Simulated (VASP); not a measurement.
# VRe4: core-level shifts, part 3 of 5

Which atoms of VRe4 bind their core electrons more tightly, and does the hole change the order?

VASP 6.6.1, plane waves and PAW; the level of theory is named at each step.

Still holding for the runs below: This run allows spin, but its moments start at zero, where symmetry between the spins tends to hold them, although V can carry a moment.

So far. Step 2 (Relaxation): The forces on the free atoms are under 0.05 eV/Å.

## (3) Initial state

This step: PBEsol, zero-moment start; plane waves and PAW (Re, V_sv) (VASP 6.6.1).

The cell without a hole gives, with ICORELEVEL = 1, the Kohn-Sham core levels of the initial state.

Input file INCAR:

```
SYSTEM = VRe4
PREC = Normal
ENCUT = 330
EDIFF = 1E-05
NELM = 120
ISMEAR = 0
SIGMA = 0.1
LREAL = Auto
ALGO = Fast
GGA = PS
NBANDS = 112
ISPIN = 2
MAGMOM = 0 0 0 0 0 0 0 0 0 0 0 0 0 0 0 0 0 0 0 0
LASPH = .TRUE.
LMAXMIX = 4
LORBIT = 11
LWAVE = .FALSE.
LCHARG = .FALSE.
KPAR = 2
NCORE = 4
ICORELEVEL = 1
ISIF = 0
LVHAR = .TRUE.
```

Input file POSCAR:

```
VRe4
1.0
    5.9800000000      0.0000000000      0.0000000000
    0.0000000000      5.9800000000      0.0000000000
    0.0000000000      0.0000000000     19.9800000000
Re V
16 4
Direct
    0.0000000000      0.0000000000      0.6481634471
    0.5000000000      0.0000000000      0.6481634471
    0.0000000000      0.5000000000      0.6481634471
    0.5000000000      0.5000000000      0.6481634471
    0.2500000000      0.2500000000      0.5769307529
    0.7500000000      0.2500000000      0.5769307529
    0.2500000000      0.7500000000      0.5769307529
    0.7500000000      0.7500000000      0.5769307529
    0.2500000000      0.2500000000      0.4230692471
    0.7500000000      0.2500000000      0.4230692471
    0.2500000000      0.7500000000      0.4230692471
    0.7500000000      0.7500000000      0.4230692471
    0.0000000000      0.0000000000      0.3518365529
    0.5000000000      0.0000000000      0.3518365529
    0.0000000000      0.5000000000      0.3518365529
    0.5000000000      0.5000000000      0.3518365529
    0.0000000000      0.0000000000      0.5000000000
    0.5000000000      0.0000000000      0.5000000000
    0.0000000000      0.5000000000      0.5000000000
    0.5000000000      0.5000000000      0.5000000000
```

Input file KPOINTS:

```
Automatic mesh
0
Gamma
4 4 1
0 0 0
```

The projector-augmented-wave data sets are Re and V_sv (PBE family, release 64).

Launch:

```bash
$ mpirun -np 8 vasp_std
```

What it wrote:

```text
[banner, memory and clock lines left out]
running    8 mpi-ranks, on    1 nodes
 distrk:  each k-point on    4 cores,    2 groups
 distr:  one band on    4 cores,    1 groups

 POSCAR found type information on POSCAR ReV
 POSCAR found :  2 types and      20 ions
 [... a notice as in an earlier step ...]

 LDA part: xc-table for (Slater+PW92), standard interpolation
 POSCAR, INCAR and KPOINTS ok, starting setup
 FFT: planning ... GRIDC
 FFT: planning ... GRID_SOFT
 FFT: planning ... GRID
 WAVECAR not read
 entering main loop
       N       E                     dE             d eps       ncg     rms          rms(c)
DAV:   1     0.198326729009E+04    0.19833E+04   -0.55174E+04  4328   0.118E+03
DAV:   2     0.579133747806E+02   -0.19254E+04   -0.17599E+04  4792   0.141E+03
DAV:   3    -0.212789222912E+03   -0.27070E+03   -0.24684E+03  5064   0.461E+02
DAV:   4    -0.250578308746E+03   -0.37789E+02   -0.34895E+02  4744   0.195E+02
DAV:   5    -0.256768716678E+03   -0.61904E+01   -0.59452E+01  5168   0.559E+01    0.129E+02
RMM:   6    -0.241054174204E+03    0.15715E+02   -0.67741E+01  3833   0.506E+01    0.629E+01
RMM:   7    -0.245091547321E+03   -0.40374E+01   -0.29558E+01  3630   0.548E+01    0.363E+01
RMM:   8    -0.241789328126E+03    0.33022E+01   -0.49460E+01  4078   0.403E+01    0.223E+01
RMM:   9    -0.236169021640E+03    0.56203E+01   -0.92529E+00  4126   0.160E+01    0.611E+00
RMM:  10    -0.236405512599E+03   -0.23649E+00   -0.27741E+00  4756   0.424E+00    0.525E+00
RMM:  11    -0.236526361155E+03   -0.12085E+00   -0.10977E+00  4666   0.309E+00    0.455E+00
RMM:  12    -0.236538107429E+03   -0.11746E-01   -0.95232E-01  4508   0.296E+00    0.117E+00
RMM:  13    -0.236579725975E+03   -0.41619E-01   -0.46486E-01  5084   0.122E+00    0.789E-01
RMM:  14    -0.236610313864E+03   -0.30588E-01   -0.31354E-01  5104   0.731E-01    0.945E-01
RMM:  15    -0.236631071405E+03   -0.20758E-01   -0.14682E-01  4846   0.724E-01    0.105E+00
RMM:  16    -0.236637564557E+03   -0.64932E-02   -0.10704E-01  4821   0.458E-01    0.937E-01
RMM:  17    -0.236639841442E+03   -0.22769E-02   -0.16197E-01  5015   0.234E+00    0.884E-01
RMM:  18    -0.236704298523E+03   -0.64457E-01   -0.24203E-01  4971   0.165E+00    0.227E+00
RMM:  19    -0.236685919925E+03    0.18379E-01   -0.36405E-02  4457   0.657E-01    0.196E+00
RMM:  20    -0.236658935449E+03    0.26984E-01   -0.30644E-02  4399   0.832E-01    0.143E+00
RMM:  21    -0.236637744632E+03    0.21191E-01   -0.81984E-02  4920   0.130E+00    0.359E-01
RMM:  22    -0.236640424392E+03   -0.26798E-02   -0.53781E-02  4762   0.594E-01    0.210E-01
RMM:  23    -0.236641260084E+03   -0.83569E-03   -0.11399E-02  4439   0.262E-01    0.170E-01
RMM:  24    -0.236642062234E+03   -0.80215E-03   -0.66559E-03  4141   0.468E-01    0.215E-01
RMM:  25    -0.236643085529E+03   -0.10233E-02   -0.52331E-03  4122   0.169E-01    0.309E-01
RMM:  26    -0.236644659173E+03   -0.15736E-02   -0.41362E-03  4179   0.204E-01    0.413E-01
RMM:  27    -0.236643545400E+03    0.11138E-02   -0.15318E-03  3591   0.195E-01    0.381E-01
RMM:  28    -0.236643881324E+03   -0.33592E-03   -0.15054E-03  3614   0.143E-01    0.282E-01
RMM:  29    -0.236642979289E+03    0.90204E-03   -0.14570E-03  4211   0.219E-01    0.225E-01
RMM:  30    -0.236642696822E+03    0.28247E-03   -0.25040E-03  4560   0.177E-01    0.821E-02
RMM:  31    -0.236642756996E+03   -0.60174E-04   -0.15155E-03  4313   0.130E-01    0.350E-02
RMM:  32    -0.236642843492E+03   -0.86496E-04   -0.63855E-04  3637   0.538E-02    0.316E-02
RMM:  33    -0.236642910875E+03   -0.67384E-04   -0.30755E-04  3223   0.826E-02    0.359E-02
RMM:  34    -0.236642995979E+03   -0.85104E-04   -0.28640E-04  3113   0.848E-02    0.646E-02
RMM:  35    -0.236643041151E+03   -0.45172E-04   -0.19782E-04  3097   0.807E-02    0.679E-02
RMM:  36    -0.236643057365E+03   -0.16214E-04   -0.96857E-05  2811   0.966E-02    0.685E-02
RMM:  37    -0.236643019364E+03    0.38002E-04   -0.49394E-05  2716   0.121E-01    0.647E-02
RMM:  38    -0.236643030162E+03   -0.10799E-04   -0.53195E-05  2741   0.106E-01    0.402E-02
RMM:  39    -0.236643018875E+03    0.11288E-04   -0.28042E-05  2710   0.106E-01    0.592E-02
RMM:  40    -0.236643005955E+03    0.12919E-04   -0.25993E-05  2699   0.963E-02    0.215E-02
RMM:  41    -0.236643006213E+03   -0.25763E-06   -0.25394E-05  2690   0.105E-01
   1 F= -.23664301E+03 E0= -.23660292E+03  d E =-.801753E-01  mag=    -0.0002
```

Elapsed: 2.3 min, on 8 MPI ranks of AMD EPYC 7R43, shared host; peak memory 1.6 GiB.

OUTCAR, selected parts (step 3):

```text
The static configuration has the point symmetry D_4h.

 Found      6 irreducible k-points:

   k-points           NKPTS =      6   k-points in BZ     NKDIM =      6   number of bands    NBANDS=    112

   NELECT =     164.0000    total number of electrons

 the core state eigenenergies are
   1-  1s -71629.5159  2s -12412.7298  2p -10829.0264  3s  -2869.4526  3p  -2402.6939
       3d  -1874.4377  4s   -594.2477  4p   -441.1952  4d   -249.3884  4f    -36.4943
       5s    -79.2498  5p    -41.0880
   2-  1s -71629.5159  2s -12412.7298  2p -10829.0264  3s  -2869.4526  3p  -2402.6939
       3d  -1874.4377  4s   -594.2477  4p   -441.1952  4d   -249.3884  4f    -36.4943
       5s    -79.2498  5p    -41.0880
   3-  1s -71629.5159  2s -12412.7298  2p -10829.0264  3s  -2869.4526  3p  -2402.6939
       3d  -1874.4377  4s   -594.2477  4p   -441.1952  4d   -249.3884  4f    -36.4943
       5s    -79.2498  5p    -41.0880
   4-  1s -71629.5159  2s -12412.7298  2p -10829.0264  3s  -2869.4526  3p  -2402.6939
       3d  -1874.4377  4s   -594.2477  4p   -441.1952  4d   -249.3884  4f    -36.4943
       5s    -79.2498  5p    -41.0880
   5-  1s -71629.7146  2s -12412.9985  2p -10829.2902  3s  -2869.7410  3p  -2402.9821
       3d  -1874.7270  4s   -594.5658  4p   -441.5171  4d   -249.7161  4f    -36.8345
       5s    -79.6522  5p    -41.5154
   6-  1s -71629.7146  2s -12412.9985  2p -10829.2902  3s  -2869.7410  3p  -2402.9821
       3d  -1874.7270  4s   -594.5658  4p   -441.5171  4d   -249.7161  4f    -36.8345
       5s    -79.6522  5p    -41.5154
   7-  1s -71629.7146  2s -12412.9985  2p -10829.2902  3s  -2869.7410  3p  -2402.9821
       3d  -1874.7270  4s   -594.5658  4p   -441.5171  4d   -249.7161  4f    -36.8345
       5s    -79.6522  5p    -41.5154
   8-  1s -71629.7146  2s -12412.9985  2p -10829.2902  3s  -2869.7410  3p  -2402.9821
       3d  -1874.7270  4s   -594.5658  4p   -441.5171  4d   -249.7161  4f    -36.8345
       5s    -79.6522  5p    -41.5154
   9-  1s -71629.7146  2s -12412.9985  2p -10829.2902  3s  -2869.7410  3p  -2402.9821
       3d  -1874.7270  4s   -594.5658  4p   -441.5171  4d   -249.7161  4f    -36.8345
       5s    -79.6522  5p    -41.5154
  10-  1s -71629.7146  2s -12412.9985  2p -10829.2902  3s  -2869.7410  3p  -2402.9821
       3d  -1874.7270  4s   -594.5658  4p   -441.5171  4d   -249.7161  4f    -36.8345
       5s    -79.6522  5p    -41.5154
  11-  1s -71629.7146  2s -12412.9985  2p -10829.2902  3s  -2869.7410  3p  -2402.9821
       3d  -1874.7270  4s   -594.5658  4p   -441.5171  4d   -249.7161  4f    -36.8345
       5s    -79.6522  5p    -41.5154
  12-  1s -71629.7146  2s -12412.9985  2p -10829.2902  3s  -2869.7410  3p  -2402.9821
       3d  -1874.7270  4s   -594.5658  4p   -441.5171  4d   -249.7161  4f    -36.8345
       5s    -79.6522  5p    -41.5154
  13-  1s -71629.5159  2s -12412.7298  2p -10829.0264  3s  -2869.4526  3p  -2402.6939
       3d  -1874.4377  4s   -594.2477  4p   -441.1952  4d   -249.3884  4f    -36.4943
       5s    -79.2498  5p    -41.0880
[...]
19-  1s  -5358.1112  2s   -596.6635  2p   -497.1541
  20-  1s  -5358.1112  2s   -596.6635  2p   -497.1541

 E-fermi :   0.8686

 spin component 1
 k-point     1 :       0.0000    0.0000    0.0000
  band No.  band energies     occupation
    ...
     78       0.3012      1.00000
     79       0.3487      1.00000
     80       0.3487      1.00000
     81       0.7916      0.86195
     82       0.7916      0.86195
     83       1.3932      0.00000
     84       1.3932      0.00000
     85       1.4978      0.00000
     86       1.5596      0.00000
     87       1.5596      0.00000
    ...

 k-point     2 :       0.2500    0.0000    0.0000
  band No.  band energies     occupation
    ...
     77       0.2730      1.00000
     78       0.4873      1.00000
     79       0.5546      1.00000
     80       0.7177      0.98356
     81       0.8643      0.52405
     82       0.9603      0.09739
     83       0.9992      0.03230
     84       1.0862      0.00104
     85       1.1127      0.00028
     86       1.1705      0.00001
    ...

 k-point     3 :       0.5000    0.0000    0.0000
  band No.  band energies     occupation
    ...
     74      -0.5128      1.00000
     75      -0.0654      1.00000
     76      -0.0654      1.00000
     77       0.8210      0.74938
     78       0.8210      0.74938
     79       0.9375      0.16498
     80       0.9375      0.16498
     81       0.9380      0.16327
     82       0.9380      0.16327
     83       0.9908      0.04193
    ...

 k-point     4 :       0.2500    0.2500    0.0000
  band No.  band energies     occupation
    ...
     79       0.5183      1.00000
     80       0.5595      0.99999
     81       0.7090      0.98799
     82       0.7635      0.93132
     83       0.7887      0.87080
     84       1.0263      0.01288
     85       1.0374      0.00847
     86       1.1468      0.00004
     87       1.1983      0.00000
     88       1.1983      0.00000
    ...

 POSITION                                       TOTAL-FORCE (eV/Angst)
 -----------------------------------------------------------------------------------
      0.00000      0.00000     12.95031        -0.000000      0.000000      0.368587
      2.99000      0.00000     12.95031        -0.000000      0.000000      0.368587
      0.00000      2.99000     12.95031        -0.000000      0.000000      0.368587
      2.99000      2.99000     12.95031        -0.000000      0.000000      0.368587
      1.49500      1.49500     11.52708         0.000000     -0.000000     -0.089636
      4.48500      1.49500     11.52708         0.000000      0.000000     -0.089636
      1.49500      4.48500     11.52708        -0.000000     -0.000000     -0.089636
      4.48500      4.48500     11.52708         0.000000     -0.000000     -0.089636
      1.49500      1.49500      8.45292         0.000000      0.000000      0.089636
      4.48500      1.49500      8.45292        -0.000000      0.000000      0.089636
      1.49500      4.48500      8.45292        -0.000000     -0.000000      0.089636
      4.48500      4.48500      8.45292         0.000000      0.000000      0.089636
      0.00000      0.00000      7.02969        -0.000000      0.000000     -0.368587
      2.99000      0.00000      7.02969         0.000000      0.000000     -0.368587
      0.00000      2.99000      7.02969        -0.000000     -0.000000     -0.368587
      2.99000      2.99000      7.02969         0.000000     -0.000000     -0.368587
      0.00000      0.00000      9.99000        -0.000000      0.000000     -0.000000
      2.99000      0.00000      9.99000         0.000000     -0.000000     -0.000000
      0.00000      2.99000      9.99000         0.000000     -0.000000     -0.000000
      2.99000      2.99000      9.99000        -0.000000     -0.000000     -0.000000
 -----------------------------------------------------------------------------------
    total drift:                                0.000000      0.000000      0.000000

  FREE ENERGIE OF THE ION-ELECTRON SYSTEM (eV)
  ---------------------------------------------------
  free  energy   TOTEN  =      -236.6430062128 eV

  energy  without entropy=     -236.5628308857  energy(sigma->0) =     -236.60291855

 total charge
# of ion       s       p       d       tot
------------------------------------------
    1        0.620   0.461   4.897   5.978
    2        0.620   0.461   4.897   5.978
    3        0.620   0.461   4.897   5.978
    4        0.620   0.461   4.897   5.978
    5        0.668   0.710   4.953   6.331
    6        0.668   0.710   4.953   6.331
    7        0.668   0.710   4.953   6.331
    8        0.668   0.710   4.953   6.331
    9        0.668   0.710   4.953   6.331
   10        0.668   0.710   4.953   6.331
   11        0.668   0.710   4.953   6.331
   12        0.668   0.710   4.953   6.331
   13        0.620   0.461   4.897   5.978
   14        0.620   0.461   4.897   5.978
   15        0.620   0.461   4.897   5.978
   16        0.620   0.461   4.897   5.978
   17        2.327   6.288   3.135  11.751
   18        2.327   6.288   3.135  11.751
   19        2.327   6.288   3.135  11.751
   20        2.327   6.288   3.135  11.751
--------------------------------------------------
tot         19.608  34.527  91.346 145.481

 magnetization (x)
# of ion       s       p       d       tot
------------------------------------------
    1        0.000  -0.000   0.000   0.000
    2        0.000  -0.000   0.000   0.000
    3        0.000  -0.000   0.000   0.000
    4        0.000  -0.000   0.000   0.000
    5       -0.000  -0.000  -0.000  -0.000
    6       -0.000  -0.000  -0.000  -0.000
    7       -0.000  -0.000  -0.000  -0.000
    8       -0.000  -0.000  -0.000  -0.000
    9       -0.000  -0.000  -0.000  -0.000
   10       -0.000  -0.000  -0.000  -0.000
   11       -0.000  -0.000  -0.000  -0.000
   12       -0.000  -0.000  -0.000  -0.000
   13        0.000  -0.000   0.000   0.000
   14        0.000  -0.000   0.000   0.000
   15        0.000  -0.000   0.000   0.000
   16        0.000  -0.000   0.000   0.000
   17       -0.000  -0.000  -0.000  -0.000
   18       -0.000  -0.000  -0.000  -0.000
   19       -0.000  -0.000  -0.000  -0.000
   20       -0.000  -0.000  -0.000  -0.000
--------------------------------------------------
tot         -0.000  -0.000   0.000   0.000

[... 5 parts as in an earlier step ...]

[... 10 further parts left out ...]
```

These are scalar-relativistic Kohn-Sham levels of the ground state, with no core hole, so they are not binding energies.

Numbers from this step:

| Property | Result |
| --- | --- |
| free energy (TOTEN) | -236.6430 eV |
| energy at zero smearing | -236.6029 eV |
| Fermi energy | 0.8686 eV |

The two shallowest core shells; atoms whose shallowest level rounds to another's at 0.01 eV are left out. Core levels, by row:

```csv
atom,shell,level below the Fermi level (eV)
Re1,5p,41.96
Re1,4f,37.36
Re5,5p,42.38
Re5,4f,37.7
V17,2s,597.5
V17,2p,498
```

(Continued in part 4 of 5.)

[Lines on the potential files, build, host, timing and source positions are cut from VASP's logs without a mark.]

[Logs are printed without paths, hosts, clocks, repeated set-up lines and the standing remarks that a program may print on its own settings, such as how far it seeks lower states.]

[Hosts, paths, dates, database ids (printed as entryN), source tags and the programs' standing remarks are cut or masked in the printed files.]
